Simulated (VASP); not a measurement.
The system is RaF2.

```
Ra F
1.0
     0.00000    3.22110    3.22110
     3.22110    0.00000    3.22110
     3.22110    3.22110    0.00000
Ra F
1 2
Cartesian
  0.0000 0.0000 0.0000
  1.6105 1.6105 1.6105
  4.8316 4.8316 4.8316
```

The cell comes from a database or a generator and needn't be the stable form of this composition.

Base run:

```yaml
Program: VASP 6.6.1
Functional: PBE
Potentials_or_basis: VASP PAW PBE potentials, release 64 (Ra_sv, F)
Cutoff: 520 eV
k_mesh: 10 × 10 × 10
Occupations: gaussian, width 0.05 eV
Spin: no spin polarisation
```

Its results: band gap on the k mesh 5.94 eV, indirect (least direct gap 6.07 eV); pressure -0.1 GPa.

Q: The run is repeated on the same cell with these changes: functional from PBE to PBEsol. What comes out?

A: Band gap on the k mesh 5.83 eV, indirect (least direct gap 5.95 eV); pressure -2.7 GPa.

PBEsol binds more tightly than PBE, so the same cell stands under less pressure.

Caveats: spin-orbit coupling is left out, which moves the levels of the heavy elements; the PAW data sets were made with another functional, which shifts forces and pressure a little (some runs).

A k mesh can miss the band edges.

Not every run made on this cell is shown here.

Wall-clock times with 3 atoms in the input: PBEsol single point, 95 s; PBE single point, 2.2 min. They ran on one MPI rank of AMD EPYC 7R13 (Zen 3). Launch command: `mpirun -np 1 vasp_std > vasp.out`. The times give a sense of scale, and aren't a controlled comparison. The hosts were shared, so the times are rough.
